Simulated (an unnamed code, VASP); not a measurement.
**Cross-check of VO2 (rutile prototype) between VASP and the unnamed code**

One calculation is typed for both programs; each brings its own data sets and cutoff. How far apart do they land? The start cell is built, not measured: As first built, before any earlier steps moved the atoms (in the runner's words): rutile prototype, lattice typed by the model. The structure shown is the end of the unnamed-code relaxation below.

Calculated with the unnamed code; plane waves, with VASP 6.6.1 beside it; single point at PBEsol.

### Step 1. Starting point

Symmetry: P4_2/mnm, No. 136, tetragonal system. The conventional cell has a = 4.537 Å, b = 4.537 Å, c = 2.801 Å, α = 90.00°, β = 90.00°, γ = 90.00°. Nearest to V lie 6 O at 1.90 to 1.92 Å. Nearest to O lie 3 V at 1.90 to 1.92 Å. As first built, before any earlier steps moved the atoms (in the runner's words): rutile prototype, lattice typed by the model. Farther neighbours and most contacts between anions are not listed.

### Step 2. The unnamed code: relaxation, PBEsol

The unnamed code runs on its default PAW (the set named soft_2) files.

This run makes the geometry at which the two programs are then compared.

File input.yaml:

```yaml
crystal:
  lattice:
    - [4.55, 0.0, 0.0]
    - [0.0, 4.55, 0.0]
    - [0.0, 0.0, 2.86]
  atoms:
    - { symbol: V, position: [0.0, 0.0, 0.0], spin: 2.0 }
    - { symbol: V, position: [0.5, 0.5, 0.5], spin: 2.0 }
    - { symbol: O, position: [0.3, 0.3, 0.0] }
    - { symbol: O, position: [0.7, 0.7, 0.0] }
    - { symbol: O, position: [0.2, 0.8, 0.5] }
    - { symbol: O, position: [0.8, 0.2, 0.5] }
magnetization:
  spin_polarized: true
kpoints:
  mp_grid: { grid: [5, 5, 8] }
hamiltonian:
  xc: pbesol
scf:
  occupations: { method: fermi_dirac, width: 0.05 }
output: {}
relax:
  cell: {}
  max_steps: 40
```

On the command line:

```sh
$ dft run input.yaml --threads 8 --pin off --max-ram 14336MiB --backend cpu --events-out ev --progress --plain --runs-dir out
```

Numbers of over 12 decimals in the logs are rounded to 6 here.

Output:

```text
Engine: dft, aarch64-unknown-linux-gnu
Pseudopotentials: kind: paw
Pseudopotential: V, paw, valence charge 13, recommended cutoff 420 eV (normal), V.paw
Pseudopotential: O, paw, valence charge 6, recommended cutoff 420 eV (normal), O.paw
Functional definition: PBEsol
  exchange = pbesol_x
  correlation = pbesol_c
Crystal: 6 atoms, lattice volume = 59.209 Å³
Basis set: ecut = 420 eV, 1153 PW (Γ), exchange–correlation on 64×64×40 points (8 copies of the dense FFT grid, shifted against one another)
Bands: 33, of which v1, the nominal top of the filled ones, is band 25 counted from 1 (24 counted from 0)
Symmetry: 16 space group operations
Space group: P42/mnm (ITA 136), of the structure as read, at distance tolerance 3.9e-5 Å
Magnetic group: BNS 136.495 (UNI 1155), of the structure as read, at distance tolerance 3.9e-5 Å
k-points: 30 of 200
Non-local potential: V, projectors of the file, l = 0: 3, l = 1: 2, l = 2: 3, l = 3: 1
Non-local potential: O, projectors of the file, l = 0: 2, l = 1: 2, l = 2: 1
PAW form: soft (Blöchl's): semilocal exchange-correlation on the pseudo side does not see the compensation charge
PAW frozen core: V, regenerated for the run's functional, and the local potential with it (the file was generated under x = pbe(κ = 0.804, μ = 0.219515), c = pbe(β = 0.066725))
PAW frozen core: O, regenerated for the run's functional, and the local potential with it (the file was generated under x = pbe(κ = 0.804, μ = 0.219515), c = pbe(β = 0.066725))
PAW one-centre angular grid: V, 590 points (default); XC on 64 Gauss nodes
PAW one-centre angular grid: O, 110 points (default); XC on 64 Gauss nodes
Initial density: superposition of atomic densities (chi_scale 0.1, normalization cell, long waves kept (reshape's long-wave potential 0.00 eV rms))
Starting moments: Σ|m| = 4 μB on 2 of 6 sites
Initial wavefunctions: pseudopotential atomic-orbital guess
Functional: x = pbesol(κ = 0.804, μ = 0.123457), c = pbesol(β = 0.046)
iter 1 solved again at ethr=2.21e-3 eV; its pass at ethr=3.10e-3 eV (dr2=1.10e0 eV) is discarded
SCF iter   1: F=—  HF=-8018.159407 eV  |F-HF|=—  |Δ(HF+E_count)|=         —  Δρ=4.66e-2 (↑3.71e-2 ↓4.66e-2)  dr2=1.11e0  dr2_m=6.62e-1  M=2.000 μB ∫|m|=3.048 μB  β_m=0.30  ethr=2.21e-3  ⟨swp⟩=1.0  Hψ=9444  notcnv=0
Mixer restart at iter 1: flushing history
preconditioner: auto → Kerker (q_TF=auto, 2.652 Å⁻¹)  [metal: Δε(μ)=0.025 eV  Ē_g=10.203 eV  σ=0.050 eV  W_gap=0.12  n_scr=18 (ndim 8)  ℏωp=28.1 eV  f_vac=0.000  D(μ)=3.38/eV (n_scr^D=38)]
spin=Collinear: Kerker preconditioning applied to the charge; magnetization (m = ρ↑ − ρ↓) channel mixes plain (no charge-response kernel on spin).
SCF iter   2: F=—  HF=-8017.934726 eV  |F-HF|=—  |Δ(HF+E_count)|=   2.25e-1  Δρ=3.52e-2 (↑2.61e-2 ↓3.52e-2)  dr2=6.80e-1  dr2_m=3.40e-1  M=2.000 μB ∫|m|=2.983 μB  β_m=0.64  ethr=2.21e-3  ⟨swp⟩=2.0  Hψ=2401  notcnv=0
SCF iter   3: F=—  HF=-8018.298660 eV  |F-HF|=—  |Δ(HF+E_count)|=   3.64e-1  Δρ=1.07e-2 (↑1.07e-2 ↓8.97e-3)  dr2=1.53e-1  dr2_m=2.75e-2  M=2.000 μB ∫|m|=2.687 μB  β_m=0.69  ethr=1.36e-3  ⟨swp⟩=2.1  Hψ=3229  notcnv=0
SCF iter   4: F=—  HF=-8018.258365 eV  |F-HF|=—  |Δ(HF+E_count)|=         —  Δρ=7.62e-3 (↑7.62e-3 ↓3.49e-3)  dr2=3.42e-2  dr2_m=1.09e-2  M=1.997 μB ∫|m|=2.464 μB  β_m=0.69  ethr=3.06e-4  ⟨swp⟩=3.0  Hψ=3849  notcnv=0  defer=52
Mixer restart at iter 4: flushing history
SCF iter   5: F=—  HF=-8018.279794 eV  |F-HF|=—  |Δ(HF+E_count)|=   2.14e-2  Δρ=2.62e-3 (↑2.50e-3 ↓2.62e-3)  dr2=9.99e-3  dr2_m=2.05e-3  M=1.996 μB ∫|m|=2.432 μB  β_m=0.85  ethr=6.84e-5  ⟨swp⟩=2.0  Hψ=3217  notcnv=0  defer=53
SCF iter   6: F=—  HF=-8018.286254 eV  |F-HF|=—  |Δ(HF+E_count)|=   6.46e-3  Δρ=1.24e-3 (↑1.24e-3 ↓8.11e-4)  dr2=2.96e-3  dr2_m=1.27e-4  M=1.995 μB ∫|m|=2.402 μB  β_m=0.90  ethr=2.00e-5  ⟨swp⟩=2.0  Hψ=2767  notcnv=0  defer=54
SCF iter   7: F=—  HF=-8018.286708 eV  |F-HF|=—  |Δ(HF+E_count)|=   4.53e-4  Δρ=2.71e-4 (↑2.71e-4 ↓2.52e-4)  dr2=2.33e-4  dr2_m=9.08e-6  M=1.995 μB ∫|m|=2.389 μB  β_m=0.95  ethr=5.92e-6  ⟨swp⟩=2.5  Hψ=3269  notcnv=0  defer=53
SCF iter   8: F=—  HF=-8018.286836 eV  |F-HF|=—  |Δ(HF+E_count)|=   1.28e-4  Δρ=1.31e-4 (↑8.46e-5 ↓1.31e-4)  dr2=2.76e-5  dr2_m=8.73e-7  M=1.995 μB ∫|m|=2.389 μB  β_m=0.98  ethr=4.66e-7  ⟨swp⟩=2.0  Hψ=2872  notcnv=0  defer=53
SCF iter   9: F=—  HF=-8018.286786 eV  |F-HF|=—  |Δ(HF+E_count)|=   5.02e-5  Δρ=5.46e-5 (↑5.46e-5 ↓3.04e-5)  dr2=2.97e-6  dr2_m=1.25e-7  M=1.995 μB ∫|m|=2.390 μB  β_m=0.99  ethr=5.51e-8  ⟨swp⟩=2.1  Hψ=3363  notcnv=0  defer=53
SCF iter  10: F=—  HF=-8018.286788 eV  |F-HF|=—  |Δ(HF+E_count)|=   2.58e-6  Δρ=2.69e-5 (↑2.69e-5 ↓1.83e-5)  dr2=1.08e-6  dr2_m=1.39e-8  M=1.995 μB ∫|m|=2.390 μB  β_m=0.99  ethr=5.93e-9  ⟨swp⟩=2.4  Hψ=3133  notcnv=0  defer=53
[...]
SCF iter   6: F=—  HF=-8018.330485 eV  |F-HF|=—  |Δ(HF+E_count)|=   2.10e-8  Δρ=1.28e-6 (↑1.28e-6 ↓7.36e-7)  dr2=1.78e-9  dr2_m=5.09e-11  M=1.949 μB ∫|m|=2.279 μB  β_m=0.88  ethr=7.64e-12  ⟨swp⟩=2.4  Hψ=3577  notcnv=0
SCF iter   7: F=—  HF=-8018.330485 eV  |F-HF|=—  |Δ(HF+E_count)|=   1.99e-9  Δρ=3.51e-7 (↑3.51e-7 ↓1.95e-7)  dr2=1.21e-10  dr2_m=5.21e-12  M=1.949 μB ∫|m|=2.279 μB  β_m=0.94  ethr=3.56e-12  ⟨swp⟩=2.0  Hψ=3394  notcnv=0
SCF iter   8: F=—  HF=-8018.330485 eV  |F-HF|=—  |Δ(HF+E_count)|=  2.29e-10  Δρ=1.11e-7 (↑1.11e-7 ↓6.84e-8)  dr2=1.49e-11  dr2_m=3.26e-13  M=1.949 μB ∫|m|=2.279 μB  β_m=0.97  ethr=1.00e-12  ⟨swp⟩=2.4  Hψ=3084  notcnv=0
SCF iter   9: F=-8018.330485 eV  HF=-8018.330485 eV  |F-HF|=5.46e-12  |Δ(HF+E_count)|=  2.18e-11  Δρ=3.94e-8 (↑3.94e-8 ↓3.48e-8)  dr2=3.23e-12  dr2_m=4.33e-15  M=1.949 μB ∫|m|=2.279 μB  ethr=1.00e-12  ⟨swp⟩=2.9  Hψ=5909  notcnv=0
SCF 5 converged in 9 iterations: F = -8018.330485 eV  dr2 = 3.23e-12
relax step   5: F+E_penalty+E_count = -8018.33048460 eV  Δ(F+E_penalty+E_count) = +6.742e-3 eV  max|allowed force component| = 7.353e-3 eV/Å  Δτ_max = 0.0000 Å  P = -0.209 GPa  Ω = 57.697 Å³  stress off target by 3.81e-1 GPa  SCF on the basis re-selected at this cell (its energy is not comparable with the rows above)  (9 SCF iters)
[...]
relax step   6: F+E_penalty+E_count = -8018.33076214 eV  Δ(F+E_penalty+E_count) = -2.775e-4 eV  max|allowed force component| = 2.333e-4 eV/Å  Δτ_max = 0.0002 Å  P = -0.002 GPa  Ω = 57.658 Å³  energy of the carried Pulay correction = +2.225e-4 eV  (7 SCF iters, dr2 threshold 3.64e-7 eV, accepted)
[...]
relax step   7: F+E_penalty+E_count = -8018.33046407 eV  Δ(F+E_penalty+E_count) = +2.981e-4 eV  max|allowed force component| = 2.355e-4 eV/Å  Δτ_max = 0.0000 Å  P = -0.006 GPa  Ω = 57.658 Å³  stress off target by 1.10e-2 GPa  SCF on the basis re-selected at this cell (its energy is not comparable with the rows above)  (5 SCF iters)
basis re-selected at this cell: Δ(F+E_penalty+E_count) = +2.981e-4 eV, ΔP = -0.004 GPa vs the last step (what re-selecting the basis moved, of the pressure what is left beyond the Pulay correction that the steps carried, after the strain that the cell walked since its last selection, with what the two solves' SCF thresholds leave and, on support functions, any second-order correction that the steps lacked; it is no m [...]
SCF converged after 5 iterations
Magnetization: 1.9464 μB (25.9732 up, 24.0268 down)
Absolute magnetization: 2.2743 μB (∫|ρ↑−ρ↓|, with the PAW one-centre terms)
Spin contamination: 0.0305 ħ² per cell (⟨S²⟩ above its minimum at these occupations)
Per-site moments (μB) at R_I (Å): [(0.781534, 0.785384), (0.781534, 0.785384), (-0.034752, 0.785384), (-0.034752, 0.785384), (-0.034752, 0.785384), (-0.034752, 0.785384)]
Free energy (F): -8018.330464 eV
Harris-Foulkes:  -8018.330464 eV  (|F-HF|=2.73e-12)
Internal energy: -8018.302608 eV  (E = F + TS)
E sigma→0 (E₀):  -8018.316536 eV
Entropy (-TS):   -0.027856 eV (-4.643 meV/atom)
Fermi energy:    11.351298 eV
--- Per-component energies (eV) ---
  E_band       = -430.697100
  E_kinetic    = 1369.811271
  E_local      = -3521.044379  (includes V_loc(G=0)·N_el)
  E_nonlocal   = 96.425588
  E_hartree    = 1427.198335
  E_xc         = -549.909157
  E_vxc        = -703.168120  (∫ρ·V_xc dr)
  E_paw        = -2776.166047  (= ΣΔE_a)
  E_vpaw       = -527.128311  (= ΣTr[D̂ρ^β])
  E_aug_tail   = 0.010325  (compensation charges beyond the density's cutoff)
  E_ewald      = -4065.069055
  E_core_change = 0.440510  (= ΣΔE_core)
  E_smearing   = -0.027856  (= −TS)
  E_closure    = -0.000000  (closes the sum)
  Σ components = -8018.330464   (vs F -8018.330464, Δ=0.00e0)
--- Forces (eV/Å), atoms counted from 1 ---
  atom   1  V      0.00000000    -0.00000000     0.00000000
  atom   2  V      0.00000000     0.00000000     0.00000000
  atom   3  O      0.00023554     0.00023554     0.00000000
  atom   4  O     -0.00023554    -0.00023554     0.00000000
  atom   5  O     -0.00023554     0.00023554     0.00000000
  atom   6  O      0.00023554    -0.00023554     0.00000000
  max |Σ_I F_I| component: 2.60e-18 eV/Å
--- Stress (GPa, compression-positive) ---
       -0.004113       0.000000       0.000000
        0.000000      -0.004113       0.000000
        0.000000       0.000000      -0.011044
  P = ⅓ Tr σ = -0.0064 GPa (-0.064 kbar)
--- Relaxed structure (5 steps of the walk, 5 accepted, 2 SCFs on fresh bases) ---
  F+E_penalty+E_count = -8018.33046407 eV   max|allowed force component| = 2.355e-4 eV/Å   (the final SCF, on the basis selected at the relaxed cell)
  cell:  # Å, volume = 57.6577 Å³
    - [4.537303, 0, 0.0]
    - [0, 4.537303, 0.0]
    - [0.0, 0.0, 2.800670]
  atoms:
    - { symbol: V, position: [0, 0, 0.0] }
    - { symbol: V, position: [0.5, 0.5, 0.5] }
    - { symbol: O, position: [0.298961, 0.298961, 0.0] }
    - { symbol: O, position: [0.701039, 0.701039, 0.0] }
    - { symbol: O, position: [0.201039, 0.798961, 0.5] }
    - { symbol: O, position: [0.798961, 0.201039, 0.5] }
```

Elapsed: 14 s, on 8 threads of Arm Neoverse N1, shared host; peak memory 0.48 GiB.

(Continued in part 2 of 2.)

[Lines on the potential files, build, host, timing and source positions are cut from VASP's logs without a mark.]

[Logs are printed without paths, hosts, clocks, repeated set-up lines and the standing remarks that a program may print on its own settings, such as how far it seeks lower states.]

[Hosts, paths, dates, database ids (printed as entryN), source tags and the programs' standing remarks are cut or masked in the printed files.]
